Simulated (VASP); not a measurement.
OSZICAR of a VASP run on Cu$_{3}$Au (L1_2):

**OSZICAR**
```
       N       E                     dE             d eps       ncg     rms          rms(c)
DAV:   1     0.357060729938E+03    0.35706E+03   -0.20255E+04  1900   0.269E+03
DAV:   2     0.155736580374E+02   -0.34149E+03   -0.33243E+03  1824   0.446E+02
DAV:   3    -0.191552217281E+02   -0.34729E+02   -0.33156E+02  2398   0.181E+02
DAV:   4    -0.202863488803E+02   -0.11311E+01   -0.11163E+01  2598   0.359E+01
DAV:   5    -0.202976005772E+02   -0.11252E-01   -0.11249E-01  2662   0.322E+00    0.174E+01
DAV:   6    -0.184646296676E+02    0.18330E+01   -0.33157E+01  2092   0.131E+02    0.809E+00
DAV:   7    -0.170671232393E+02    0.13975E+01   -0.85417E+00  2256   0.964E+01    0.519E+00
DAV:   8    -0.170645712627E+02    0.25520E-02   -0.57079E-01  2508   0.874E+00    0.344E+00
DAV:   9    -0.170671425989E+02   -0.25713E-02   -0.36566E-01  2812   0.145E+01    0.211E+00
DAV:  10    -0.170318271311E+02    0.35315E-01   -0.17031E-01  2960   0.112E+01    0.165E-01
DAV:  11    -0.170329264849E+02   -0.10994E-02   -0.15365E-02  2536   0.135E+00    0.240E-01
DAV:  12    -0.170327430971E+02    0.18339E-03   -0.36035E-04  2842   0.262E-01    0.926E-02
DAV:  13    -0.170326980687E+02    0.45028E-04   -0.23096E-04  2726   0.170E-01    0.144E-02
DAV:  14    -0.170326985989E+02   -0.53014E-06   -0.16044E-05  1966   0.452E-02    0.102E-02
DAV:  15    -0.170326986336E+02   -0.34750E-07   -0.26348E-07  1026   0.920E-03
   1 F= -.17032699E+02 E0= -.17031898E+02  d E =-.170327E+02
```

Which electronic solver shows in the log?

It is blocked Davidson (ALGO = Normal, or the opening steps of other solvers). The INCAR had ALGO = Normal.

Can the final energy be trusted as converged?

The calculation finished and met its thresholds. It stopped with EDIFF = 1E-6, NELM = 100, NSW = 40 and EDIFFG = -0.02 after 1 ionic step (PBEsol GGA, plane waves, VASP's PBE PAW potentials (set 64)).

The compound is Cu3Au in the L1_2 structure. It was relaxed first.
